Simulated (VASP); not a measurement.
A convergence study with VASP on Rb (space group Im-3m): a few settings are varied, all else stays as given below, so the limit is that of these other settings.

```
CELL_PARAMETERS angstrom
     -2.83347     2.83347     2.83347
      2.83347    -2.83347     2.83347
      2.83347     2.83347    -2.83347
ATOMIC_POSITIONS crystal
  Rb 0.00000 0.00000 0.00000
```

Computed with LDA (Ceperley-Alder, Perdew-Zunger), VASP's LDA PAW potentials (set 64) (plane waves; VASP). The last row used: 300 eV cut-off, 13×13×13 Γ-centred mesh, Fermi-Dirac smearing of 0.010 eV, potentials Rb_sv. All rows use Fermi-Dirac smearing, with SIGMA in eV. E is the energy extrapolated to zero smearing, not the free energy. At SIGMA = 1.0 VASP warned of too few bands, so that row is not reliable.

```
setting       E (eV/atom)  pressure (GPa)  irreducible k-points
------------  -----------  --------------  --------------------
SIGMA = 1.0       -1.2162            0.13                    84
SIGMA = 0.5           ___             ___                    84
SIGMA = 0.2       -1.0410           -0.43                    84
SIGMA = 0.1       -1.0400           -0.46                    84
SIGMA = 0.01      -1.0400           -0.47                    84
```

### Question
Some entries are withheld; supply them.

### Answer

- SIGMA = 0.5, E (eV/atom): -1.0510
- SIGMA = 0.5, pressure (GPa): -0.26

Left out are rungs that failed or repeat a setting and relaxations that didn't move; long series are thinned to 24 rows.

The structure is a typed Rb crystal (space group no. 229). The cell was not relaxed at this level.
